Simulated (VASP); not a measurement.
Computed with PBEsol GGA, VASP's PBE PAW potentials (set 64) (plane waves; VASP).

The input files of a VASP run:

### KPOINTS
```
Automatic mesh
0
Gamma
7 7 7
0 0 0
```

**POSCAR**
```
ScBRh3
1
    4.0719979996    -0.0000000000    -0.0000000000
    0.0000000000     4.0719979996    -0.0000000000
   -0.0000000000     0.0000000000     4.0719979996
Sc B Rh
1 1 3
Direct
  0.0000000000   0.0000000000   0.0000000000
  0.5000000000   0.5000000000   0.5000000000
  0.0000000000   0.5000000000   0.5000000000
  0.5000000000   0.0000000000   0.5000000000
  0.5000000000   0.5000000000   0.0000000000
```

**INCAR**
```
# general
SYSTEM  = ScBRh3
PREC    = Accurate
ENCUT   = 520
LREAL   = F
LASPH   = T

# electronic loop
EDIFF   = 1E-6
NELM    = 100
ALGO    = Normal
LMAXMIX = 4

# smearing
ISMEAR  = 1
SIGMA   = 0.1

# functional
GGA     = PS

# ions
IBRION  = 2
NSW     = 60
ISIF    = 3
EDIFFG  = -0.02

# output
LWAVE   = F
LCHARG  = F
```

POTCAR, in this order: Sc_sv B Rh_pv (PBE.64 set). Program: vasp_std.

What will the output report for the number of irreducible k-points (NKPTS), number of bands (NBANDS), largest plane-wave count, number of space-group operations, FFT grid (NGX, NGY, NGZ)?

The number of irreducible k-points (NKPTS) comes out as 20. The number of bands (NBANDS) is 35, the largest plane-wave count is 1839 and the number of space-group operations comes out as 48. The FFT grid (NGX, NGY, NGZ) is 30 × 30 × 30.

The structure comes from a computed database's ScBRh3 entry (Pm-3m); how it stands against other phases isn't given here. It was relaxed first. The start is the result of an earlier pass. The electron count is odd and the run is not spin-polarised, which forces a metal.
